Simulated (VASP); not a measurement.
Level of theory: PBE GGA, VASP's PBE PAW potentials (set 64) (plane waves; VASP 6.6.1).

VASP input:

**INCAR**
```
# general
SYSTEM   =  Al37As35
PREC     =  Normal
ENCUT    =  400   # plane-wave cut-off (eV)
LREAL    =  Auto   # projection in real space or not
LASPH    =  .True.   # aspherical one-centre terms
ISYM     =  0

# electronic loop
EDIFF    =  1E-5   # SCF stop (eV)
NELM     =  100   # most electronic steps
NELMIN   =  4
ALGO     =  Fast
LMAXMIX  =  4

# smearing
ISMEAR   =  0
SIGMA    =  0.05

# functional
GGA      =  PE   # PBE

# ions
IBRION   =  2   # conjugate gradients
NSW      =  60
ISIF     =  2
EDIFFG   =  -0.03   # ionic stop

# output
LWAVE    =  .False.
LCHARG   =  .False.
```

POSCAR:
```
Al37As35
1.0
 12.1407644682   0.0000000000   0.0000000000
 -6.0703822341  10.5142091616   0.0000000000
  0.0000000000   0.0000000000  13.2878744504
Al As
37 35
Cart
  0.0000000000   2.3364885883   0.0045178773
  2.0234587212   1.1682442942   3.3264864899
  0.0000000000   2.3364885883   6.6484551025
  2.0234587212   1.1682442942   9.9704237151
 -2.0234647916   5.8412319850   0.0045178773
  0.0000000000   4.6729771766   3.3264864899
 -2.0234647916   5.8412319850   6.6484551025
  0.0000000000   4.6729771766   9.9704237151
 -4.0469235129   9.3459648674   0.0045178773
 -2.0234647916   8.1777205733   3.3264864899
 -4.0469235129   9.3459648674   6.6484551025
 -2.0234647916   8.1777205733   9.9704237151
  4.0469174425   2.3364885883   0.0045178773
  6.0703883045   1.1682442942   3.3264864899
  4.0164077014   2.3359628779   6.6725858825
  6.0703883045   1.1682442942   9.9704237151
  2.0234526509   5.8412319850   0.0045178773
  4.0193214848   4.6793277590   3.3525572996
  4.0448777940   4.6939845665   5.8161823742
  1.9744464551   5.8838671031   6.6978195561
  4.0469295832   4.6729771766   9.9704237151
 -0.0000060704   9.3459648674   0.0045178773
  2.0234647916   8.1777205733   3.3264864899
 -0.0000060704   9.3459648674   6.6484551025
  2.0234647916   8.1777205733   9.9704237151
  8.0938470257   2.3364885883   0.0045178773
 10.1173057470   1.1682442942   3.3264864899
  8.0938470257   2.3364885883   6.6484551025
 10.1173057470   1.1682442942   9.9704237151
  6.0703822341   5.8412319850   0.0045178773
  8.0938470257   4.6729771766   3.3264864899
  6.0445709688   5.8604940162   6.6209093388
  8.0938470257   4.6729771766   9.9704237151
  4.0469235129   9.3459648674   0.0045178773
  6.0703822341   8.1777205733   3.3264864899
  4.0469235129   9.3459648674   6.6484551025
  6.0703822341   8.1777205733   9.9704237151
  0.0000000000   2.3364885883   2.4936025194
  2.0234587212   1.1682442942   5.8155711320
  0.0000000000   2.3364885883   9.1375397446
  2.0234587212   1.1682442942  12.4595083572
 -2.0234647916   5.8412319850   2.4936025194
  0.0000000000   4.6729771766   5.8155711320
 -2.0234647916   5.8412319850   9.1375397446
  0.0000000000   4.6729771766  12.4595083572
 -4.0469235129   9.3459648674   2.4936025194
 -2.0234647916   8.1777205733   5.8155711320
 -4.0469235129   9.3459648674   9.1375397446
 -2.0234647916   8.1777205733  12.4595083572
  4.0469174425   2.3364885883   2.4936025194
  6.0703883045   1.1682442942   5.8155711320
  4.0469174425   2.3364885883   9.1375397446
  6.0703883045   1.1682442942  12.4595083572
  2.0234526509   5.8412319850   2.4936025194
  2.0234526509   5.8412319850   9.1375397446
  4.0469295832   4.6729771766  12.4595083572
 -0.0000060704   9.3459648674   2.4936025194
  2.0234647916   8.1777205733   5.8155711320
 -0.0000060704   9.3459648674   9.1375397446
  2.0234647916   8.1777205733  12.4595083572
  8.0938470257   2.3364885883   2.4936025194
 10.1173057470   1.1682442942   5.8155711320
  8.0938470257   2.3364885883   9.1375397446
 10.1173057470   1.1682442942  12.4595083572
  6.0703822341   5.8412319850   2.4936025194
  8.0938470257   4.6729771766   5.8155711320
  6.0703822341   5.8412319850   9.1375397446
  8.0938470257   4.6729771766  12.4595083572
  4.0469235129   9.3459648674   2.4936025194
  6.0703822341   8.1777205733   5.8155711320
  4.0469235129   9.3459648674   9.1375397446
  6.0703822341   8.1777205733  12.4595083572
```

File KPOINTS:
```
Automatic
0
G
 1 1 1
0 0 0
```

POTCAR, in this order: Al As (PBE.64 set). Program: vasp_gam.

What VASP printed:

### OSZICAR
```
...
  29 F= -.32563793E+03 E0= -.32563737E+03  d E =-.281730E-02
       N       E                     dE             d eps       ncg     rms          rms(c)
DAV:   1    -0.325638000526E+03   -0.74451E-04   -0.16768E-02   368   0.233E-01    0.444E-02
RMM:   2    -0.325638030430E+03   -0.29905E-04   -0.71639E-04   360   0.463E-02    0.189E-02
RMM:   3    -0.325638040096E+03   -0.96654E-05   -0.12706E-04   344   0.209E-02    0.113E-02
RMM:   4    -0.325638041889E+03   -0.17929E-05   -0.22354E-05   225   0.921E-03
  30 F= -.32563804E+03 E0= -.32563711E+03  d E =-.293006E-02
       N       E                     dE             d eps       ncg     rms          rms(c)
DAV:   1    -0.325640018834E+03   -0.19787E-02   -0.67403E-03   384   0.149E-01    0.292E-02
RMM:   2    -0.325640048878E+03   -0.30044E-04   -0.42809E-04   360   0.352E-02    0.118E-02
RMM:   3    -0.325640052749E+03   -0.38711E-05   -0.66467E-05   296   0.150E-02    0.826E-03
RMM:   4    -0.325640052906E+03   -0.15773E-06   -0.10915E-05   217   0.637E-03
  31 F= -.32564005E+03 E0= -.32563915E+03  d E =-.201102E-02
       N       E                     dE             d eps       ncg     rms          rms(c)
DAV:   1    -0.325644849668E+03   -0.47969E-02   -0.60074E-02   368   0.446E-01    0.862E-02
RMM:   2    -0.325645119078E+03   -0.26941E-03   -0.38536E-03   360   0.106E-01    0.353E-02
RMM:   3    -0.325645157732E+03   -0.38654E-04   -0.61468E-04   365   0.457E-02    0.253E-02
RMM:   4    -0.325645160662E+03   -0.29299E-05   -0.10513E-04   363   0.198E-02    0.192E-02
RMM:   5    -0.325645158755E+03    0.19070E-05   -0.38408E-05   263   0.120E-02
  32 F= -.32564516E+03 E0= -.32564432E+03  d E =-.711687E-02
       N       E                     dE             d eps       ncg     rms          rms(c)
DAV:   1    -0.325649867552E+03   -0.47069E-02   -0.24147E-01   376   0.894E-01    0.172E-01
RMM:   2    -0.325650967441E+03   -0.10999E-02   -0.15605E-02   360   0.213E-01    0.680E-02
RMM:   3    -0.325651131879E+03   -0.16444E-03   -0.24740E-03   364   0.918E-02    0.494E-02
RMM:   4    -0.325651147008E+03   -0.15128E-04   -0.43274E-04   371   0.398E-02    0.380E-02
RMM:   5    -0.325651139261E+03    0.77467E-05   -0.14951E-04   361   0.239E-02    0.104E-02
RMM:   6    -0.325651143221E+03   -0.39601E-05   -0.34689E-05   253   0.122E-02
  33 F= -.32565114E+03 E0= -.32565041E+03  d E =-.131013E-01
       N       E                     dE             d eps       ncg     rms          rms(c)
DAV:   1    -0.325639916790E+03    0.11222E-01   -0.96964E-01   368   0.179E+00    0.341E-01
RMM:   2    -0.325644387636E+03   -0.44708E-02   -0.62547E-02   360   0.426E-01    0.130E-01
RMM:   3    -0.325645060661E+03   -0.67303E-03   -0.97986E-03   364   0.183E-01    0.964E-02
RMM:   4    -0.325645122963E+03   -0.62302E-04   -0.16923E-03   370   0.789E-02    0.743E-02
RMM:   5    -0.325645092012E+03    0.30951E-04   -0.58040E-04   361   0.472E-02    0.203E-02
RMM:   6    -0.325645107561E+03   -0.15549E-04   -0.13698E-04   365   0.242E-02    0.126E-02
RMM:   7    -0.325645106682E+03    0.87879E-06   -0.52827E-05   305   0.131E-02
  34 F= -.32564511E+03 E0= -.32564456E+03  d E =-.706479E-02
       N       E                     dE             d eps       ncg     rms          rms(c)
DAV:   1    -0.325649030802E+03   -0.39232E-02   -0.54916E-01   368   0.135E+00    0.260E-01
RMM:   2    -0.325651514424E+03   -0.24836E-02   -0.35167E-02   360   0.319E-01    0.103E-01
RMM:   3    -0.325651854762E+03   -0.34034E-03   -0.54678E-03   364   0.136E-01    0.735E-02
RMM:   4    -0.325651879640E+03   -0.24877E-04   -0.93901E-04   368   0.587E-02    0.556E-02
RMM:   5    -0.325651861241E+03    0.18399E-04   -0.33511E-04   361   0.354E-02    0.148E-02
RMM:   6    -0.325651870151E+03   -0.89109E-05   -0.76786E-05   360   0.179E-02
  35 F= -.32565187E+03 E0= -.32565119E+03  d E =-.138283E-01
       N       E                     dE             d eps       ncg     rms          rms(c)
DAV:   1    -0.325653928502E+03   -0.20673E-02   -0.30658E-02   368   0.322E-01    0.556E-02
RMM:   2    -0.325654061371E+03   -0.13287E-03   -0.16712E-03   360   0.712E-02    0.212E-02
RMM:   3    -0.325654084067E+03   -0.22696E-04   -0.27614E-04   367   0.311E-02    0.146E-02
RMM:   4    -0.325654086059E+03   -0.19920E-05   -0.43047E-05   273   0.134E-02
  36 F= -.32565409E+03 E0= -.32565347E+03  d E =-.221591E-02
       N       E                     dE             d eps       ncg     rms          rms(c)
DAV:   1    -0.325655764582E+03   -0.16805E-02   -0.27602E-01   368   0.965E-01    0.167E-01
RMM:   2    -0.325657039458E+03   -0.12749E-02   -0.15752E-02   360   0.219E-01    0.649E-02
RMM:   3    -0.325657258529E+03   -0.21907E-03   -0.26154E-03   367   0.966E-02    0.466E-02
RMM:   4    -0.325657275494E+03   -0.16965E-04   -0.40794E-04   361   0.418E-02    0.263E-02
RMM:   5    -0.325657280128E+03   -0.46344E-05   -0.11337E-04   363   0.226E-02    0.104E-02
RMM:   6    -0.325657283230E+03   -0.31016E-05   -0.27743E-05   237   0.115E-02
  37 F= -.32565728E+03 E0= -.32565682E+03  d E =-.541308E-02
       N       E                     dE             d eps       ncg     rms          rms(c)
DAV:   1    -0.325657310785E+03   -0.30657E-04   -0.49250E-03   416   0.129E-01    0.234E-02
RMM:   2    -0.325657336389E+03   -0.25604E-04   -0.31581E-04   360   0.311E-02    0.890E-03
RMM:   3    -0.325657340550E+03   -0.41608E-05   -0.52329E-05   271   0.138E-02    0.691E-03
RMM:   4    -0.325657340840E+03   -0.28978E-06   -0.80845E-06   202   0.587E-03
  38 F= -.32565734E+03 E0= -.32565690E+03  d E =-.547069E-02
       N       E                     dE             d eps       ncg     rms          rms(c)
DAV:   1    -0.325658802136E+03   -0.14616E-02   -0.44034E-02   368   0.389E-01    0.679E-02
RMM:   2    -0.325658996071E+03   -0.19393E-03   -0.24154E-03   360   0.865E-02    0.266E-02
RMM:   3    -0.325659031983E+03   -0.35913E-04   -0.42116E-04   370   0.386E-02    0.193E-02
RMM:   4    -0.325659035489E+03   -0.35061E-05   -0.63390E-05   324   0.166E-02
  39 F= -.32565904E+03 E0= -.32565864E+03  d E =-.169465E-02
       N       E                     dE             d eps       ncg     rms          rms(c)
DAV:   1    -0.325659629702E+03   -0.59772E-03   -0.11167E-01   368   0.620E-01    0.108E-01
RMM:   2    -0.325660125364E+03   -0.49566E-03   -0.61462E-03   360   0.138E-01    0.434E-02
RMM:   3    -0.325660220723E+03   -0.95359E-04   -0.10904E-03   370   0.622E-02    0.318E-02
RMM:   4    -0.325660230743E+03   -0.10019E-04   -0.16524E-04   363   0.268E-02    0.202E-02
RMM:   5    -0.325660232113E+03   -0.13703E-05   -0.52527E-05   314   0.154E-02
  40 F= -.32566023E+03 E0= -.32565991E+03  d E =-.289127E-02
       N       E                     dE             d eps       ncg     rms          rms(c)
DAV:   1    -0.325660239098E+03   -0.83554E-05   -0.36451E-03   416   0.112E-01    0.203E-02
RMM:   2    -0.325660257331E+03   -0.18233E-04   -0.22146E-04   360   0.265E-02    0.867E-03
RMM:   3    -0.325660261541E+03   -0.42094E-05   -0.41913E-05   258   0.123E-02    0.684E-03
RMM:   4    -0.325660262177E+03   -0.63627E-06   -0.66318E-06   190   0.533E-03
  41 F= -.32566026E+03 E0= -.32565995E+03  d E =-.292134E-02
       N       E                     dE             d eps       ncg     rms          rms(c)
DAV:   1    -0.325661108179E+03   -0.84664E-03   -0.46687E-02   368   0.399E-01    0.696E-02
RMM:   2    -0.325661294268E+03   -0.18609E-03   -0.23732E-03   360   0.858E-02    0.278E-02
RMM:   3    -0.325661330706E+03   -0.36438E-04   -0.42543E-04   371   0.384E-02    0.190E-02
RMM:   4    -0.325661334237E+03   -0.35312E-05   -0.65286E-05   324   0.168E-02
  42 F= -.32566133E+03 E0= -.32566104E+03  d E =-.107206E-02
```

File OUTCAR:
```
------------------------ aborting loop because EDIFF is reached ----------------------------------------
  FORCE on cell =-STRESS in cart. coord.  units (eV):
  Direction    XX          YY          ZZ          XY          YZ          ZX
  --------------------------------------------------------------------------------------
  Total       11.4507850     16.8869831     -1.3023095      5.1222880      0.3996093     -0.6979000
  in kB       10.8160249     15.9508742     -1.2301176      4.8383403      0.3774575     -0.6592127
  external PRESSURE =       8.5122605 kB  Pullay stress =       0.0000000 kB
  volume of cell :     1696.20
      direct lattice vectors                 reciprocal lattice vectors
    12.140764468  0.000000000  0.000000000     0.082367136  0.047554694  0.000000000
    -6.070382234 10.514209162  0.000000000     0.000000000  0.095109388  0.000000000
     0.000000000  0.000000000 13.287874450     0.000000000  0.000000000  0.075256581
  FREE ENERGIE OF THE ION-ELECTRON SYSTEM (eV)
  ---------------------------------------------------
  free  energy   TOTEN  =      -325.6613342373 eV

  energy  without entropy=     -325.6607545004  energy(sigma->0) =     -325.66104437

 reached required accuracy - stopping structural energy minimisation
```
(Selected blocks of OUTCAR.)

File CONTCAR:
```
Al37As35
   1.00000000000000
    12.1407644682000004    0.0000000000000000    0.0000000000000000
    -6.0703822341000002   10.5142091616000002    0.0000000000000000
     0.0000000000000000    0.0000000000000000   13.2878744504000004
  Al              As
    37    35
Direct
     0.1099266931556274    0.2220526092260756    0.0010398391245534
     0.2233174303712600    0.1111370452741350    0.2485471574418801
     0.1072017473746345    0.2197865666169938    0.5006833438779126
     0.2202014998873549    0.1095327484011645    0.7525097964920452
     0.1110924724354836    0.5557925333336201    0.0011040385780119
     0.2249112951192941    0.4447513906687893    0.2477818031360767
     0.1109401130114571    0.5558880785052890    0.5003499204896190
     0.2190007147339220    0.4422162867104394    0.7521292622302638
     0.1111349994198858    0.8888964269338033    0.0012002098294650
     0.2226891120224297    0.7774860190180884    0.2502064607396360
     0.1112645647466112    0.8890176864401876    0.5003579597599533
     0.2222599734217387    0.7778643303725432    0.7509709784851328
     0.4427864086343246    0.2195382168782272    0.9964346574575513
     0.5544829059350795    0.1113955956349359    0.2492700324665156
     0.4291592668312192    0.2180043081850397    0.5056582123687218
     0.5555192084633969    0.1095732510113192    0.7509159624290703
     0.4442294431226398    0.5557854497649568    0.9978711666921312
     0.5586676417878401    0.4415720305770627    0.2424767285687874
     0.5651327760590481    0.4359094023919015    0.4300705313583527
     0.4394216218772090    0.5593635154596691    0.5128472658279096
     0.5575530761277989    0.4423731659712951    0.7510128940530545
     0.4442115632150857    0.8888945387940052    0.0010322108952944
     0.5553342887281292    0.7750779028584673    0.2479355679751662
     0.4441893010948486    0.8889530518119713    0.5004346784532030
     0.5577640040204830    0.7809563703100332    0.7521115865203776
     0.7776227939858753    0.2224203016209726    0.0008278461847593
     0.8883921383253821    0.1117683980560621    0.2504945857189158
     0.7747650774600785    0.2252380372004075    0.5007627474977837
     0.8883617811958050    0.1117028048629934    0.7502142518674185
     0.7805090323994593    0.5573795472570741    0.9963180129125381
     0.8885920608846134    0.4456065078746025    0.2493354613595419
     0.7823106079125199    0.5704901955596675    0.5060356796846561
     0.8905789441478930    0.4446508092076371    0.7510657087670184
     0.7778954173354119    0.8901169386816528    0.0011908404256584
     0.8889461400937630    0.7767738576546144    0.2487902134311385
     0.7799013013695876    0.8922039259553761    0.5006380966625299
     0.8906328459011748    0.7800348566394206    0.7525330895846756
     0.1107497297236051    0.2218456750212620    0.1883218359807485
     0.2136518678630254    0.1063047999099885    0.4359495492923348
     0.1105037498554218    0.2214577140972269    0.6877532010704143
     0.2193891696209345    0.1101679622505800    0.9383567173124724
     0.1118874086096196    0.5551108017447215    0.1885300600736036
     0.2247309977861762    0.4424055904492059    0.4365291707097432
     0.1120341522599551    0.5559727976356560    0.6872789396688579
     0.2207647369760602    0.4438321927466445    0.9383230553918067
     0.1115830226657363    0.8884733236489366    0.1879860318733035
     0.2228577999595883    0.7773369003606841    0.4375683016552608
     0.1115147611820854    0.8886993640147032    0.6875277829918660
     0.2222142083403901    0.7777475333927832    0.9383872221777697
     0.4426725779985465    0.2183649743950317    0.1814423889055505
     0.5524743227973166    0.1133982807633902    0.4377529224818316
     0.4416828877072232    0.2185823715599415    0.6922126963099932
     0.5562023134158243    0.1099374751530191    0.9372114556915815
     0.4454905515026199    0.5545767048920958    0.1839586906345640
     0.4441168607970254    0.5557144692575260    0.6956256507860937
     0.5560069935668001    0.4439577046323757    0.9374831273320908
     0.4450537727758460    0.8881915957006120    0.1885058696087637
     0.5572829293517747    0.7744576723225078    0.4367172878608973
     0.4441092986271538    0.8880468379476115    0.6873034090950267
     0.5562355984273508    0.7792370620913613    0.9383430235857296
     0.7774379308267928    0.2226512069466714    0.1881972045232950
     0.8852285514392454    0.1140860172703748    0.4377916223793895
     0.7771927571973787    0.2229194933530585    0.6876175473653507
     0.8883365943199665    0.1116266248038226    0.9377640300102166
     0.7817860835108619    0.5575026456699711    0.1813236722291192
     0.8868716391480782    0.4474475104482329    0.4378006441056748
     0.7814523872442903    0.5583853339312871    0.6925966617440229
     0.8901081035026677    0.4438729408645616    0.9373433300124925
     0.7782292971336169    0.8893819592431264    0.1884526180374486
     0.8939084889960848    0.7861618148023611    0.4362599120400664
     0.7785700484391360    0.8895727921280323    0.6877066547114367
     0.8898691438234476    0.7808061548301358    0.9383849130039437
```

The supercell is sampled at Γ alone, which is coarse: total energies, pressure and levels can be off, energies of defects by several tenths of an eV.

The cell is a supercell with a defect, built from a database entry that may be metastable or hypothetical: Al_As. The run is not spin-polarised, so no state with unpaired spins was tried.
